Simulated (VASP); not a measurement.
```
CELL_PARAMETERS angstrom
      0.00000     3.23727     3.23727
      3.23727     0.00000     3.23727
      3.23727     3.23727     0.00000
ATOMIC_POSITIONS crystal
  Sn 0.00000 0.00000 0.00000
  Sn 0.25000 0.25000 0.25000
```

Level of theory: r2SCAN meta-GGA, VASP's PBE PAW potentials (set 64) (plane waves; VASP). Run with 480 eV cut-off, 10×10×10 Γ-centred mesh, first-order Methfessel-Paxton smearing of 0.10 eV, potentials Sn_d.

Unless said otherwise, spin-orbit coupling is left out, though it shifts the bands of the heavy elements here.

Problem. What does the run give for the energy per atom (σ→0), pressure, band gap (on the k-mesh) with the smallest direct gap where there is one?

Solution. 
The band gap (on the k-mesh) is none (metal, semimetal or under 0.01 eV) and the energy per atom (σ→0) comes out as -24.737 eV/atom. The pressure is 2.01 GPa.

Total energies compare only between runs with the same potentials, cut-off and functional.

The compound is Sn in the diamond structure, grey tin, stable below 13 °C. It was relaxed first under an external pressure of 2 GPa.
